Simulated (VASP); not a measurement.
# SnSe monolayer and its bilayer, part 4 of 6

Aim: relax SnSe monolayer, place its levels against the vacuum, then find how two sheets stack and bind.

VASP 6.6.1, plane waves and PAW; the level of theory is named at each step.

So far. Step 6 (The slab in a field, field 0.1): Energy at zero smearing: -17.20385 eV.

## (8) A rigid stacking

This step: PBE with D3(BJ); plane waves and PAW (Sn, Se) (VASP 6.6.1).

System of this step: bilayer of SnSe monolayer. The cell holds 8 atoms: 4 Sn and 4 Se. Its edges and angles: a = 4.490 Å, b = 4.269 Å, c = 25.841 Å, α = 90.0°, β = 90.0°, γ = 90.0°. upper sheet same orientation, shifted by (0.00, 0.00). Vacuum lies along c.

Two rigid sheets are set at a typed distance in several high-symmetry stackings, to find where to start. The upper sheet is shifted or turned in the plane and never flipped over.

INCAR

```
SYSTEM = SnSe
PREC = Normal
ENCUT = 350
EDIFF = 1E-05
NELM = 120
ISMEAR = 0
SIGMA = 0.03
LREAL = .FALSE.
ALGO = Fast
GGA = PE
IVDW = 12
NBANDS = 28
LORBIT = 11
LWAVE = .FALSE.
LCHARG = .FALSE.
KPAR = 4
IDIPOL = 3
LDIPOL = .TRUE.
DIPOL = 0.5 0.5 0.5
```

POSCAR

```
SnSe
1.0
    4.4899724930      0.0000000000      0.0000000000
    0.0000000000      4.2689688995      0.0000000000
    0.0000000000      0.0000000000     25.8405033224
Sn Se
4 4
Direct
    0.0963822200      0.0000000000      0.4400166500
    0.5963822200      0.5000000000      0.3289409600
    0.0963822200      0.0000000000      0.6710590400
    0.5963822200      0.5000000000      0.5599833500
    0.5236177800      0.5000000000      0.4336112700
    0.0236177800      0.0000000000      0.3353463400
    0.5236177800      0.5000000000      0.6646536600
    0.0236177800      0.0000000000      0.5663887300
```

KPOINTS

```
Automatic mesh
0
Gamma
7 7 1
0 0 0
```

Potentials, in the order of the species: Sn and Se (PBE family, release 64).

Run with:

```
mpirun -np 4 vasp_std
```

The log of the run:

```text
[banner, memory and clock lines left out]
running    4 mpi-ranks, on    1 nodes
 distrk:  each k-point on    1 cores,    4 groups
 distr:  one band on    1 cores,    1 groups

 POSCAR found type information on POSCAR SnSe
 POSCAR found :  2 types and       8 ions
 LDA part: xc-table for (Slater+PW92), standard interpolation
 POSCAR, INCAR and KPOINTS ok, starting setup
 FFT: planning ... GRIDC
 FFT: planning ... GRID_SOFT
 FFT: planning ... GRID
 WAVECAR not read
 entering main loop
       N       E                     dE             d eps       ncg     rms          rms(c)
DAV:   1     0.227148345263E+03    0.22715E+03   -0.10515E+04   896   0.764E+02
DAV:   2    -0.579792748368E+00   -0.22773E+03   -0.22265E+03  1300   0.158E+02
DAV:   3    -0.320671700974E+02   -0.31487E+02   -0.30943E+02  1040   0.638E+01
DAV:   4    -0.334840516857E+02   -0.14169E+01   -0.14107E+01  1276   0.148E+01
DAV:   5    -0.335127892076E+02   -0.28738E-01   -0.28709E-01  1184   0.208E+00    0.650E+00
RMM:   6    -0.325693007127E+02    0.94349E+00   -0.17074E+00   910   0.385E+00    0.387E+00
RMM:   7    -0.325754556619E+02   -0.61549E-02   -0.13905E+00   959   0.326E+00    0.152E+00
RMM:   8    -0.325511429687E+02    0.24313E-01   -0.27288E-01   984   0.186E+00    0.370E-01
RMM:   9    -0.325405749271E+02    0.10568E-01   -0.38752E-02  1137   0.733E-01    0.115E-01
RMM:  10    -0.325413349042E+02   -0.75998E-03   -0.15032E-02  1282   0.327E-01    0.109E-01
RMM:  11    -0.325406603616E+02    0.67454E-03   -0.32551E-03  1111   0.195E-01    0.398E-02
RMM:  12    -0.325407789024E+02   -0.11854E-03   -0.48819E-04  1200   0.813E-02    0.327E-02
RMM:  13    -0.325412406477E+02   -0.46175E-03   -0.33472E-04  1130   0.596E-02    0.164E-02
RMM:  14    -0.325413413593E+02   -0.10071E-03   -0.12300E-04  1107   0.298E-02    0.172E-02
RMM:  15    -0.325414889973E+02   -0.14764E-03   -0.35595E-05   895   0.195E-02    0.595E-03
RMM:  16    -0.325415181699E+02   -0.29173E-04   -0.20537E-05   840   0.139E-02    0.514E-03
RMM:  17    -0.325415366657E+02   -0.18496E-04   -0.78995E-06   800   0.839E-03    0.159E-03
RMM:  18    -0.325415767733E+02   -0.40108E-04   -0.39426E-06   631   0.573E-03    0.197E-03
RMM:  19    -0.325416178717E+02   -0.41098E-04   -0.28959E-06   597   0.504E-03    0.817E-04
RMM:  20    -0.325416300024E+02   -0.12131E-04   -0.98718E-07   466   0.381E-03    0.999E-04
RMM:  21    -0.325416425289E+02   -0.12526E-04   -0.15178E-06   523   0.388E-03    0.166E-04
RMM:  22    -0.325416431886E+02   -0.65979E-06   -0.18027E-07   347   0.301E-03
   1 F= -.34825298E+02 E0= -.34825298E+02  d E =-.559038E-13
```

Run time: 23 s. Hardware: 4 MPI ranks of AMD EPYC 9R14 (Zen 4), shared host; peak memory 1.1 GiB; 86 s of CPU time.

From OUTCAR (step 8):

```text
   k-points           NKPTS =     16   k-points in BZ     NKDIM =     16   number of bands    NBANDS=     28

   ENCUT  =  350.0 eV  25.72 Ry    5.07 a.u.   6.85  6.51 39.42*2*pi/ulx,y,z

   NELECT =      40.0000    total number of electrons

 E-fermi :  -0.7071

 k-point     1 :       0.0000    0.0000    0.0000
  band No.  band energies     occupation
    ...
     16      -2.5802      2.00000
     17      -2.5579      2.00000
     18      -2.4868      2.00000
     19      -1.8611      2.00000
     20      -0.8496      2.00000
     21       0.4506      0.00000
     22       1.7787      0.00000
     23       2.0768      0.00000
     24       2.3454      0.00000
     25       2.6450      0.00000
    ...

 Edisp (eV)   -2.28365

  Total      -1.30977    -1.16191     2.77008     0.00000     0.00000     0.00000
  in kB      -4.23681    -3.75850     8.96055     0.00000     0.00000     0.00000
  external pressure =        0.32 kB  Pullay stress =        0.00 kB

 POSITION                                       TOTAL-FORCE (eV/Angst)
 -----------------------------------------------------------------------------------
      0.43275      0.00000     11.37025        -0.073824      0.000000      0.013615
      2.67774      2.13448      8.50000         0.094886      0.000000     -0.139688
      0.43275      0.00000     17.34050         0.094886      0.000000      0.139688
      2.67774      2.13448     14.47025        -0.073824      0.000000     -0.013615
      2.35103      2.13448     11.20473         0.054473      0.000000      0.159503
      0.10604      0.00000      8.66552        -0.075535      0.000000     -0.253357
      2.35103      2.13448     17.17499        -0.075535      0.000000      0.253357
      0.10604      0.00000     14.63577         0.054473      0.000000     -0.159503
 -----------------------------------------------------------------------------------
    total drift:                               -0.000024      0.000000     -0.000001

  FREE ENERGIE OF THE ION-ELECTRON SYSTEM (eV)
  ---------------------------------------------------
  free  energy   TOTEN  =       -34.8252976509 eV

  energy  without entropy=      -34.8252976509  energy(sigma->0) =      -34.82529765

 vacuum level on the upper side and lower side of the slab         3.552         3.552

[... 4 parts as in an earlier step ...]

[... 12 further parts left out ...]
```

This step gave:

```
electronic cycles              : 22
electrons                      : 40
free energy (TOTEN)            : -34.83 eV
Fermi energy                   : -0.7071 eV
gap on the k-mesh              : 0.8415 eV
least direct gap on the k-mesh : 0.977 eV
```

Force by atom:

| atom | x (eV/Å) | y (eV/Å) | z (eV/Å) | size |
| --- | --- | --- | --- | --- |
| Sn1 | -0.074 | 0.000 | 0.014 | 0.075 |
| Sn2 | 0.095 | 0.000 | -0.140 | 0.169 |
| Sn3 | 0.095 | 0.000 | 0.140 | 0.169 |
| Sn4 | -0.074 | 0.000 | -0.014 | 0.075 |
| Se5 | 0.054 | 0.000 | 0.160 | 0.169 |
| Se6 | -0.076 | 0.000 | -0.253 | 0.264 |
| Se7 | -0.076 | 0.000 | 0.253 | 0.264 |
| Se8 | 0.054 | 0.000 | -0.160 | 0.169 |

Energy at zero smearing: -34.82530 eV.

## (9) A rigid stacking

INCAR is that of step 8.

POSCAR

```
SnSe
1.0
    4.4899724930      0.0000000000      0.0000000000
    0.0000000000      4.2689688995      0.0000000000
    0.0000000000      0.0000000000     25.8405033224
Sn Se
4 4
Direct
    0.0963822200      0.0000000000      0.4400166500
    0.5963822200      0.5000000000      0.3289409600
    0.5963822200      0.0000000000      0.6710590400
    0.0963822200      0.5000000000      0.5599833500
    0.5236177800      0.5000000000      0.4336112700
    0.0236177800      0.0000000000      0.3353463400
    0.0236177800      0.5000000000      0.6646536600
    0.5236177800      0.0000000000      0.5663887300
```

KPOINTS is that of step 8.

Run with:

```
mpirun -np 4 vasp_std
```

The log of the run:

```text
[... set-up lines as in an earlier step ...]
 entering main loop
       N       E                     dE             d eps       ncg     rms          rms(c)
DAV:   1     0.226816395766E+03    0.22682E+03   -0.10506E+04   896   0.764E+02
DAV:   2    -0.447552279219E+00   -0.22726E+03   -0.22191E+03  1280   0.158E+02
DAV:   3    -0.322514597672E+02   -0.31804E+02   -0.31421E+02  1040   0.644E+01
DAV:   4    -0.336068571773E+02   -0.13554E+01   -0.13502E+01  1272   0.148E+01
[...]
RMM:  18    -0.326496884902E+02   -0.46209E-04   -0.28586E-06   604   0.551E-03    0.157E-03
RMM:  19    -0.326497222134E+02   -0.33723E-04   -0.31117E-06   600   0.521E-03    0.108E-03
RMM:  20    -0.326497295811E+02   -0.73677E-05   -0.55342E-07   415   0.354E-03
   1 F= -.34938565E+02 E0= -.34938565E+02  d E =-.323299E-16
```

The job ended after 21 s (4 MPI ranks; peak memory 1.1 GiB; 78 s of CPU time).

OUTCAR, selected parts (step 9):

```text
 Edisp (eV)   -2.28884

  Total      -1.38167    -1.10518    -0.43980     0.00000     0.00000     0.00000
  in kB      -4.46939    -3.57499    -1.42267     0.00000     0.00000     0.00000
  external pressure =       -3.16 kB  Pullay stress =        0.00 kB

 POSITION                                       TOTAL-FORCE (eV/Angst)
 -----------------------------------------------------------------------------------
      0.43275      0.00000     11.37025        -0.015968      0.000000      0.112304
      2.67774      2.13448      8.50000         0.005261      0.000000     -0.008554
      2.67774      0.00000     17.34050         0.005261      0.000000      0.008554
      0.43275      2.13448     14.47025        -0.015968      0.000000     -0.112304
      2.35103      2.13448     11.20473         0.035453      0.000000      0.071411
      0.10604      0.00000      8.66552        -0.024747      0.000000     -0.013252
      0.10604      2.13448     17.17499        -0.024747      0.000000      0.013252
      2.35103      0.00000     14.63577         0.035453      0.000000     -0.071411
 -----------------------------------------------------------------------------------
    total drift:                               -0.000086      0.000000     -0.000001

  FREE ENERGIE OF THE ION-ELECTRON SYSTEM (eV)
  ---------------------------------------------------
  free  energy   TOTEN  =       -34.9385651799 eV

  energy  without entropy=      -34.9385651799  energy(sigma->0) =      -34.93856518

[... 2 parts as in an earlier step ...]

[... 1 further part left out ...]
[key lines of the parts left out:]
E-fermi :  -0.7185
```

Energy at zero smearing: -34.93857 eV.

## (10) A rigid stacking

INCAR is that of step 9.

POSCAR

```
SnSe
1.0
    4.4899724930      0.0000000000      0.0000000000
    0.0000000000      4.2689688995      0.0000000000
    0.0000000000      0.0000000000     25.8405033224
Sn Se
4 4
Direct
    0.0963822200      0.0000000000      0.4400166500
    0.5963822200      0.5000000000      0.3289409600
    0.0963822200      0.5000000000      0.6710590400
    0.5963822200      0.0000000000      0.5599833500
    0.5236177800      0.5000000000      0.4336112700
    0.0236177800      0.0000000000      0.3353463400
    0.5236177800      0.0000000000      0.6646536600
    0.0236177800      0.5000000000      0.5663887300
```

KPOINTS is that of step 9.

Run with:

```
mpirun -np 4 vasp_std
```

The log of the run:

```text
[... set-up lines as in an earlier step ...]
 entering main loop
       N       E                     dE             d eps       ncg     rms          rms(c)
DAV:   1     0.226596505636E+03    0.22660E+03   -0.10508E+04   896   0.764E+02
DAV:   2    -0.969903382502E+00   -0.22757E+03   -0.22263E+03  1304   0.157E+02
DAV:   3    -0.322270889621E+02   -0.31257E+02   -0.30872E+02  1032   0.640E+01
DAV:   4    -0.336217698447E+02   -0.13947E+01   -0.13879E+01  1240   0.148E+01
[...]
RMM:  18    -0.326694161030E+02   -0.40372E-04   -0.28031E-06   614   0.556E-03    0.203E-03
RMM:  19    -0.326694555057E+02   -0.39403E-04   -0.34050E-06   619   0.535E-03    0.102E-03
RMM:  20    -0.326694618965E+02   -0.63907E-05   -0.50014E-07   401   0.359E-03
   1 F= -.34963454E+02 E0= -.34963454E+02  d E =-.969284E-11
```

Run time: 21 s. Hardware: 4 MPI ranks; peak memory 1.1 GiB; 77 s of CPU time.

From OUTCAR (step 10):

```text
 Edisp (eV)   -2.29399

  Total      -1.09809    -1.05710    -0.38349     0.00000     0.00000     0.00000
  in kB      -3.55206    -3.41946    -1.24050     0.00000     0.00000     0.00000
  external pressure =       -2.74 kB  Pullay stress =        0.00 kB

 POSITION                                       TOTAL-FORCE (eV/Angst)
 -----------------------------------------------------------------------------------
      0.43275      0.00000     11.37025         0.029481      0.000000      0.147000
      2.67774      2.13448      8.50000         0.017007      0.000000     -0.011293
      0.43275      2.13448     17.34050         0.017007      0.000000      0.011293
      2.67774      0.00000     14.47025         0.029481      0.000000     -0.147000
      2.35103      2.13448     11.20473        -0.022380      0.000000      0.082644
      0.10604      0.00000      8.66552        -0.024108      0.000000     -0.034161
      2.35103      0.00000     17.17499        -0.024108      0.000000      0.034161
      0.10604      2.13448     14.63577        -0.022380      0.000000     -0.082644
 -----------------------------------------------------------------------------------
    total drift:                                0.000107     -0.000000     -0.000001

  FREE ENERGIE OF THE ION-ELECTRON SYSTEM (eV)
  ---------------------------------------------------
  free  energy   TOTEN  =       -34.9634544108 eV

  energy  without entropy=      -34.9634544108  energy(sigma->0) =      -34.96345441

[... 2 parts as in an earlier step ...]

[... 1 further part left out ...]
[key lines of the parts left out:]
E-fermi :  -0.7839
```

Energy at zero smearing: -34.96345 eV.

## (11) A rigid stacking

INCAR is that of step 10.

POSCAR

```
SnSe
1.0
    4.4899724930      0.0000000000      0.0000000000
    0.0000000000      4.2689688995      0.0000000000
    0.0000000000      0.0000000000     25.8405033224
Sn Se
4 4
Direct
    0.0963822200      0.0000000000      0.4400166500
    0.5963822200      0.5000000000      0.3289409600
    0.5963822200      0.5000000000      0.6710590400
    0.0963822200      0.0000000000      0.5599833500
    0.5236177800      0.5000000000      0.4336112700
    0.0236177800      0.0000000000      0.3353463400
    0.0236177800      0.0000000000      0.6646536600
    0.5236177800      0.5000000000      0.5663887300
```

KPOINTS is that of step 10.

Run with:

```
mpirun -np 4 vasp_std
```

The log of the run:

```text
[... set-up lines as in an earlier step ...]
 entering main loop
       N       E                     dE             d eps       ncg     rms          rms(c)
DAV:   1     0.228074002198E+03    0.22807E+03   -0.10508E+04   896   0.764E+02
DAV:   2    -0.617819940897E+00   -0.22869E+03   -0.22382E+03  1316   0.157E+02
DAV:   3    -0.318870575995E+02   -0.31269E+02   -0.30755E+02  1048   0.635E+01
DAV:   4    -0.332237981127E+02   -0.13367E+01   -0.13307E+01  1280   0.144E+01
[...]
RMM:  18    -0.322915173591E+02   -0.55675E-04   -0.39520E-06   614   0.578E-03    0.710E-04
RMM:  19    -0.322915439391E+02   -0.26580E-04   -0.27843E-06   563   0.484E-03    0.795E-04
RMM:  20    -0.322915505165E+02   -0.65774E-05   -0.77818E-07   407   0.352E-03
   1 F= -.34573876E+02 E0= -.34573876E+02  d E =-.129152E-15
```

The job ended after 21 s (4 MPI ranks; peak memory 1.1 GiB; 76 s of CPU time).

OUTCAR, selected parts (step 11):

```text
 Edisp (eV)   -2.28233

  Total      -2.11373    -1.85797     3.82372     0.00000     0.00000     0.00000
  in kB      -6.83742    -6.01010    12.36883     0.00000     0.00000     0.00000
  external pressure =       -0.16 kB  Pullay stress =        0.00 kB

 POSITION                                       TOTAL-FORCE (eV/Angst)
 -----------------------------------------------------------------------------------
      0.43275      0.00000     11.37025        -0.030242     -0.000000     -0.682370
      2.67774      2.13448      8.50000        -0.013323     -0.000000     -0.054550
      2.67774      2.13448     17.34050        -0.013323     -0.000000      0.054550
      0.43275      0.00000     14.47025        -0.030242     -0.000000      0.682370
      2.35103      2.13448     11.20473         0.068939      0.000000     -0.051630
      0.10604      0.00000      8.66552        -0.025374     -0.000000     -0.127056
      0.10604      0.00000     17.17499        -0.025374     -0.000000      0.127056
      2.35103      2.13448     14.63577         0.068939     -0.000000      0.051630
 -----------------------------------------------------------------------------------
    total drift:                               -0.000287      0.000000     -0.000001

  FREE ENERGIE OF THE ION-ELECTRON SYSTEM (eV)
  ---------------------------------------------------
  free  energy   TOTEN  =       -34.5738763407 eV

  energy  without entropy=      -34.5738763407  energy(sigma->0) =      -34.57387634

[... 2 parts as in an earlier step ...]

[... 1 further part left out ...]
[key lines of the parts left out:]
E-fermi :  -0.3859
```

Energy at zero smearing: -34.57388 eV.

## (12) A rigid stacking

INCAR is that of step 11.

POSCAR

```
SnSe
1.0
    4.4899724930      0.0000000000      0.0000000000
    0.0000000000      4.2689688995      0.0000000000
    0.0000000000      0.0000000000     25.8405033224
Sn Se
4 4
Direct
    0.0963822200      0.0000000000      0.4400166500
    0.5963822200      0.5000000000      0.3289409600
    0.9036177800      0.0000000000      0.6710590400
    0.4036177800      0.5000000000      0.5599833500
    0.5236177800      0.5000000000      0.4336112700
    0.0236177800      0.0000000000      0.3353463400
    0.4763822200      0.5000000000      0.6646536600
    0.9763822200      0.0000000000      0.5663887300
```

KPOINTS is that of step 11.

Run with:

```
mpirun -np 4 vasp_std
```

The log of the run:

```text
[... set-up lines as in an earlier step ...]
 entering main loop
       N       E                     dE             d eps       ncg     rms          rms(c)
DAV:   1     0.227523326828E+03    0.22752E+03   -0.10515E+04   896   0.764E+02
DAV:   2    -0.330765829961E+00   -0.22785E+03   -0.22286E+03  1284   0.158E+02
DAV:   3    -0.320710085979E+02   -0.31740E+02   -0.31252E+02  1064   0.640E+01
DAV:   4    -0.334318735942E+02   -0.13609E+01   -0.13547E+01  1204   0.147E+01
[...]
RMM:  20    -0.324888309736E+02   -0.14210E-04   -0.12030E-06   510   0.400E-03    0.912E-04
RMM:  21    -0.324888433241E+02   -0.12351E-04   -0.13070E-06   520   0.375E-03    0.237E-04
RMM:  22    -0.324888446112E+02   -0.12870E-05   -0.18993E-07   360   0.299E-03
   1 F= -.34769368E+02 E0= -.34769368E+02  d E =-.292795E-15
```

Run time: 23 s. Hardware: 4 MPI ranks; peak memory 1.1 GiB; 83 s of CPU time.

OUTCAR, selected parts (step 12):

```text
 Edisp (eV)   -2.28052

  Total      -1.38333    -0.97899     2.50716     0.00000     0.00000    -0.22636
  in kB      -4.47476    -3.16679     8.11008     0.00000     0.00000    -0.73221
  external pressure =        0.16 kB  Pullay stress =        0.00 kB

 POSITION                                       TOTAL-FORCE (eV/Angst)
 -----------------------------------------------------------------------------------
      0.43275      0.00000     11.37025        -0.163586      0.000000     -0.080669
      2.67774      2.13448      8.50000         0.041492      0.000000     -0.112045
      4.05722      0.00000     17.34050        -0.041492      0.000000      0.112045
      1.81223      2.13448     14.47025         0.163586      0.000000      0.080669
      2.35103      2.13448     11.20473         0.170888      0.000000      0.107706
      0.10604      0.00000      8.66552        -0.026088      0.000000     -0.196098
      2.13894      2.13448     17.17499         0.026088      0.000000      0.196098
      4.38393      0.00000     14.63577        -0.170888      0.000000     -0.107706
 -----------------------------------------------------------------------------------
    total drift:                                0.000000      0.000000      0.000000

  FREE ENERGIE OF THE ION-ELECTRON SYSTEM (eV)
  ---------------------------------------------------
  free  energy   TOTEN  =       -34.7693680225 eV

  energy  without entropy=      -34.7693680225  energy(sigma->0) =      -34.76936802

[... 2 parts as in an earlier step ...]

[... 1 further part left out ...]
[key lines of the parts left out:]
E-fermi :  -0.6939
```

Energy at zero smearing: -34.76937 eV.

(Continued in part 5 of 6.)

[Lines on the potential files, build, host, timing and source positions are cut from VASP's logs without a mark.]

[Logs are printed without paths, hosts, clocks, repeated set-up lines and the standing remarks that a program may print on its own settings, such as how far it seeks lower states.]

[Hosts, paths, dates, database ids (printed as entryN), source tags and the programs' standing remarks are cut or masked in the printed files.]

[Runs that stopped without an error message from VASP are left out.]

[In band tables of VASP the shares of atoms and orbitals are scaled to a sum of 1 inside the atoms' spheres.]
